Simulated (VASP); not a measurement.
OSZICAR of a VASP run on BaTiO$_{3}$:

OSZICAR:
```
...
RMM:   2    -0.312061200338E+03   -0.12597E-02   -0.13920E-02   305   0.356E-01    0.558E-02
RMM:   3    -0.312061294153E+03   -0.93815E-04   -0.11770E-03   304   0.105E-01    0.395E-02
RMM:   4    -0.312061311300E+03   -0.17147E-04   -0.32536E-04   338   0.420E-02    0.359E-02
RMM:   5    -0.312061300177E+03    0.11123E-04   -0.88511E-05   288   0.220E-02    0.165E-02
RMM:   6    -0.312061300013E+03    0.16336E-06   -0.24642E-05   198   0.116E-02
    187 T=   440. E= -.30852837E+03 F= -.31206130E+03 E0= -.31206130E+03  EK= 0.22185E+01 SP= 0.13E+01 SK= 0.48E-01
       N       E                     dE             d eps       ncg     rms          rms(c)
DAV:   1    -0.312114538217E+03   -0.53238E-01   -0.43725E-03   488   0.283E+00    0.864E-02
RMM:   2    -0.312115973595E+03   -0.14354E-02   -0.16105E-02   304   0.372E-01    0.648E-02
RMM:   3    -0.312116130168E+03   -0.15657E-03   -0.18233E-03   311   0.117E-01    0.441E-02
RMM:   4    -0.312116146707E+03   -0.16540E-04   -0.39799E-04   336   0.450E-02    0.409E-02
RMM:   5    -0.312116136854E+03    0.98532E-05   -0.12323E-04   299   0.249E-02    0.178E-02
RMM:   6    -0.312116137175E+03   -0.32096E-06   -0.26055E-05   197   0.117E-02
    188 T=   435. E= -.30852898E+03 F= -.31211614E+03 E0= -.31211614E+03  EK= 0.21945E+01 SP= 0.13E+01 SK= 0.55E-01
       N       E                     dE             d eps       ncg     rms          rms(c)
DAV:   1    -0.312187399793E+03   -0.71263E-01   -0.78704E-03   462   0.289E+00    0.958E-02
RMM:   2    -0.312189015798E+03   -0.16160E-02   -0.17989E-02   305   0.391E-01    0.678E-02
RMM:   3    -0.312189197506E+03   -0.18171E-03   -0.21473E-03   318   0.125E-01    0.519E-02
RMM:   4    -0.312189210205E+03   -0.12699E-04   -0.45665E-04   340   0.471E-02    0.417E-02
RMM:   5    -0.312189208317E+03    0.18878E-05   -0.11934E-04   311   0.245E-02    0.187E-02
RMM:   6    -0.312189206895E+03    0.14214E-05   -0.23446E-05   197   0.119E-02
    189 T=   433. E= -.30852944E+03 F= -.31218921E+03 E0= -.31218921E+03  EK= 0.21843E+01 SP= 0.14E+01 SK= 0.61E-01
       N       E                     dE             d eps       ncg     rms          rms(c)
DAV:   1    -0.312269831843E+03   -0.80624E-01   -0.83232E-03   470   0.299E+00    0.104E-01
RMM:   2    -0.312271522228E+03   -0.16904E-02   -0.18829E-02   304   0.404E-01    0.755E-02
RMM:   3    -0.312271716287E+03   -0.19406E-03   -0.22917E-03   315   0.132E-01    0.559E-02
RMM:   4    -0.312271732618E+03   -0.16331E-04   -0.51359E-04   351   0.513E-02    0.471E-02
RMM:   5    -0.312271730040E+03    0.25788E-05   -0.14069E-04   315   0.275E-02    0.220E-02
RMM:   6    -0.312271727199E+03    0.28403E-05   -0.30446E-05   211   0.133E-02
    190 T=   432. E= -.30852950E+03 F= -.31227173E+03 E0= -.31227173E+03  EK= 0.21795E+01 SP= 0.15E+01 SK= 0.68E-01
       N       E                     dE             d eps       ncg     rms          rms(c)
DAV:   1    -0.312356523758E+03   -0.84794E-01   -0.88332E-03   486   0.304E+00    0.970E-02
RMM:   2    -0.312358314080E+03   -0.17903E-02   -0.19947E-02   306   0.412E-01    0.928E-02
RMM:   3    -0.312358570345E+03   -0.25627E-03   -0.29146E-03   317   0.141E-01    0.540E-02
RMM:   4    -0.312358601025E+03   -0.30679E-04   -0.67043E-04   352   0.547E-02    0.554E-02
RMM:   5    -0.312358592045E+03    0.89799E-05   -0.14767E-04   320   0.274E-02    0.288E-02
RMM:   6    -0.312358592204E+03   -0.15939E-06   -0.33583E-05   212   0.128E-02
    191 T=   431. E= -.30852931E+03 F= -.31235859E+03 E0= -.31235859E+03  EK= 0.21748E+01 SP= 0.16E+01 SK= 0.76E-01
       N       E                     dE             d eps       ncg     rms          rms(c)
DAV:   1    -0.312445516253E+03   -0.86924E-01   -0.10980E-02   462   0.309E+00    0.948E-02
RMM:   2    -0.312447225033E+03   -0.17088E-02   -0.18951E-02   306   0.402E-01    0.788E-02
RMM:   3    -0.312447484264E+03   -0.25923E-03   -0.28131E-03   317   0.136E-01    0.474E-02
RMM:   4    -0.312447517520E+03   -0.33256E-04   -0.62610E-04   345   0.531E-02    0.473E-02
RMM:   5    -0.312447515490E+03    0.20298E-05   -0.13739E-04   315   0.252E-02    0.244E-02
RMM:   6    -0.312447514167E+03    0.13228E-05   -0.25897E-05   195   0.113E-02
    192 T=   430. E= -.30852906E+03 F= -.31244751E+03 E0= -.31244751E+03  EK= 0.21680E+01 SP= 0.17E+01 SK= 0.83E-01
       N       E                     dE             d eps       ncg     rms          rms(c)
DAV:   1    -0.312535411625E+03   -0.87896E-01   -0.45246E-03   484   0.314E+00    0.830E-02
RMM:   2    -0.312536790077E+03   -0.13785E-02   -0.15634E-02   304   0.361E-01    0.630E-02
RMM:   3    -0.312536921034E+03   -0.13096E-03   -0.17434E-03   313   0.121E-01    0.450E-02
RMM:   4    -0.312536951581E+03   -0.30546E-04   -0.49747E-04   338   0.471E-02    0.385E-02
RMM:   5    -0.312536937321E+03    0.14260E-04   -0.12266E-04   293   0.263E-02    0.178E-02
RMM:   6    -0.312536937911E+03   -0.58951E-06   -0.30249E-05   201   0.123E-02
    193 T=   428. E= -.30852903E+03 F= -.31253694E+03 E0= -.31253694E+03  EK= 0.21576E+01 SP= 0.18E+01 SK= 0.90E-01
       N       E                     dE             d eps       ncg     rms          rms(c)
DAV:   1    -0.312621686171E+03   -0.84749E-01   -0.48320E-03   480   0.315E+00    0.784E-02
RMM:   2    -0.312623109914E+03   -0.14237E-02   -0.16051E-02   303   0.370E-01    0.559E-02
RMM:   3    -0.312623319593E+03   -0.20968E-03   -0.24449E-03   320   0.127E-01    0.450E-02
RMM:   4    -0.312623350389E+03   -0.30795E-04   -0.56091E-04   344   0.480E-02    0.390E-02
RMM:   5    -0.312623336071E+03    0.14318E-04   -0.10843E-04   303   0.235E-02    0.206E-02
RMM:   6    -0.312623336104E+03   -0.32938E-07   -0.25077E-05   197   0.110E-02
    194 T=   425. E= -.30852915E+03 F= -.31262334E+03 E0= -.31262334E+03  EK= 0.21407E+01 SP= 0.19E+01 SK= 0.97E-01
       N       E                     dE             d eps       ncg     rms          rms(c)
DAV:   1    -0.312698928888E+03   -0.75593E-01   -0.14249E-02   480   0.317E+00    0.850E-02
RMM:   2    -0.312700524967E+03   -0.15961E-02   -0.17814E-02   303   0.384E-01    0.598E-02
RMM:   3    -0.312700785310E+03   -0.26034E-03   -0.29559E-03   325   0.131E-01    0.474E-02
RMM:   4    -0.312700809252E+03   -0.23942E-04   -0.51574E-04   335   0.471E-02    0.400E-02
RMM:   5    -0.312700803113E+03    0.61391E-05   -0.10758E-04   306   0.232E-02    0.206E-02
RMM:   6    -0.312700803855E+03   -0.74179E-06   -0.29379E-05   206   0.116E-02
    195 T=   419. E= -.30852938E+03 F= -.31270080E+03 E0= -.31270080E+03  EK= 0.21124E+01 SP= 0.20E+01 SK= 0.10E+00
       N       E                     dE             d eps       ncg     rms          rms(c)
DAV:   1    -0.312760109394E+03   -0.59306E-01   -0.75342E-03   478   0.320E+00    0.833E-02
RMM:   2    -0.312761637630E+03   -0.15282E-02   -0.17156E-02   304   0.378E-01    0.577E-02
RMM:   3    -0.312761874550E+03   -0.23692E-03   -0.27094E-03   317   0.130E-01    0.487E-02
RMM:   4    -0.312761910987E+03   -0.36437E-04   -0.62355E-04   348   0.496E-02    0.405E-02
RMM:   5    -0.312761902572E+03    0.84154E-05   -0.11719E-04   315   0.233E-02    0.209E-02
RMM:   6    -0.312761903360E+03   -0.78864E-06   -0.27700E-05   202   0.115E-02
    196 T=   410. E= -.30852943E+03 F= -.31276190E+03 E0= -.31276190E+03  EK= 0.20670E+01 SP= 0.21E+01 SK= 0.11E+00
       N       E                     dE             d eps       ncg     rms          rms(c)
DAV:   1    -0.312799013103E+03   -0.37111E-01   -0.89226E-03   494   0.318E+00    0.829E-02
RMM:   2    -0.312800583723E+03   -0.15706E-02   -0.17522E-02   303   0.375E-01    0.566E-02
RMM:   3    -0.312800871459E+03   -0.28774E-03   -0.31834E-03   320   0.133E-01    0.464E-02
RMM:   4    -0.312800901898E+03   -0.30439E-04   -0.59292E-04   336   0.495E-02    0.394E-02
RMM:   5    -0.312800895840E+03    0.60579E-05   -0.11349E-04   317   0.233E-02    0.191E-02
RMM:   6    -0.312800896144E+03   -0.30353E-06   -0.24678E-05   198   0.110E-02
    197 T=   397. E= -.30852936E+03 F= -.31280090E+03 E0= -.31280090E+03  EK= 0.20010E+01 SP= 0.22E+01 SK= 0.11E+00
       N       E                     dE             d eps       ncg     rms          rms(c)
DAV:   1    -0.312812502642E+03   -0.11607E-01   -0.11384E-02   470   0.312E+00    0.784E-02
RMM:   2    -0.312814132262E+03   -0.16296E-02   -0.17983E-02   304   0.378E-01    0.613E-02
RMM:   3    -0.312814473783E+03   -0.34152E-03   -0.36237E-03   323   0.137E-01    0.434E-02
RMM:   4    -0.312814501005E+03   -0.27222E-04   -0.60890E-04   337   0.508E-02    0.413E-02
RMM:   5    -0.312814496727E+03    0.42778E-05   -0.11494E-04   307   0.227E-02    0.226E-02
RMM:   6    -0.312814496024E+03    0.70251E-06   -0.23049E-05   195   0.105E-02
    198 T=   380. E= -.30852917E+03 F= -.31281450E+03 E0= -.31281450E+03  EK= 0.19139E+01 SP= 0.23E+01 SK= 0.11E+00
       N       E                     dE             d eps       ncg     rms          rms(c)
DAV:   1    -0.312800909735E+03    0.13587E-01   -0.98443E-03   494   0.304E+00    0.787E-02
RMM:   2    -0.312802453036E+03   -0.15433E-02   -0.17158E-02   304   0.364E-01    0.681E-02
RMM:   3    -0.312802773905E+03   -0.32087E-03   -0.34325E-03   324   0.135E-01    0.422E-02
RMM:   4    -0.312802801146E+03   -0.27241E-04   -0.59587E-04   339   0.503E-02    0.427E-02
RMM:   5    -0.312802795888E+03    0.52574E-05   -0.10915E-04   314   0.229E-02    0.237E-02
RMM:   6    -0.312802795268E+03    0.62065E-06   -0.25015E-05   193   0.107E-02
    199 T=   359. E= -.30852863E+03 F= -.31280280E+03 E0= -.31280280E+03  EK= 0.18091E+01 SP= 0.24E+01 SK= 0.99E-01
       N       E                     dE             d eps       ncg     rms          rms(c)
DAV:   1    -0.312768932189E+03    0.33864E-01   -0.10421E-02   496   0.296E+00    0.859E-02
RMM:   2    -0.312770545864E+03   -0.16137E-02   -0.17897E-02   302   0.376E-01    0.580E-02
RMM:   3    -0.312770896090E+03   -0.35023E-03   -0.38694E-03   325   0.142E-01    0.484E-02
RMM:   4    -0.312770934510E+03   -0.38420E-04   -0.64954E-04   345   0.516E-02    0.400E-02
RMM:   5    -0.312770923889E+03    0.10620E-04   -0.12598E-04   321   0.253E-02    0.204E-02
RMM:   6    -0.312770924684E+03   -0.79444E-06   -0.37272E-05   213   0.121E-02
    200 T=   336. E= -.30852795E+03 F= -.31277092E+03 E0= -.31277092E+03  EK= 0.16942E+01 SP= 0.25E+01 SK= 0.87E-01
```

Task: Which electronic solver shows in the log?

Result: Each ionic step shown here opens with one blocked Davidson iteration (DAV) and goes on with RMM-DIIS (RMM). The INCAR had ALGO = Fast.

Task: Can the final energy be trusted as converged?

Result: Only electronically: the last step's self-consistency loop met EDIFF. This is molecular dynamics with a thermostat set to 400 K, so the final energy belongs to one snapshot, not to a relaxed structure or a thermal average. The 40-atom cell was sampled at Γ only, and convergence with k-points wasn't tested. Settings: EDIFF = 1E-5, NELM = 100 (PBE GGA, plane waves, VASP's PBE PAW potentials (set 64)).

The cell is a supercell, built from BaTiO3 (cubic perovskite, the ideal cubic form; the compound distorts at low or room temperature). Its lattice is the typed one, not relaxed at this level.
